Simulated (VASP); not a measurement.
Data:

```
Rh
1.0
    6.63334     0.00000     0.00000
    0.00000     2.70805     0.00000
    0.00000     0.00000    30.75243
Rh
20
Direct
  0.33883   0.75000   0.26260
  0.66572   0.25000   0.28604
  0.99666   0.75000   0.30755
  0.33135   0.25000   0.33545
  0.66844   0.75000   0.36094
  0.00010   0.25000   0.38482
  0.33065   0.75000   0.41074
  0.66497   0.25000   0.43606
  0.99919   0.75000   0.46153
  0.33242   0.25000   0.48757
  0.66758   0.75000   0.51243
  0.00081   0.25000   0.53847
  0.33503   0.75000   0.56394
  0.66935   0.25000   0.58926
  0.99990   0.75000   0.61518
  0.33156   0.25000   0.63906
  0.66865   0.75000   0.66455
  0.00334   0.25000   0.69245
  0.33428   0.75000   0.71396
  0.66117   0.25000   0.73740
```

Method: PBE GGA, VASP's PBE PAW potentials (set 64) (plane waves; VASP 6.6.1). Run with PREC = Normal, LREAL = Auto, 400 eV cut-off, 4×10×1 Γ-centred mesh, first-order Methfessel-Paxton smearing of 0.10 eV, potentials Rh_pv.

Question: What does the run give for the energy per atom (σ→0), band gap (on the k-mesh) with the smallest direct gap where there is one?

Answer: 
The band gap (on the k-mesh) is none (metal, semimetal or under 0.01 eV). The energy per atom (σ→0) is -6.998 eV/atom.

Only differences to runs with the same potentials and settings are physical.

The cell is a thin slab with vacuum, built from Rh (fcc): (211) face.
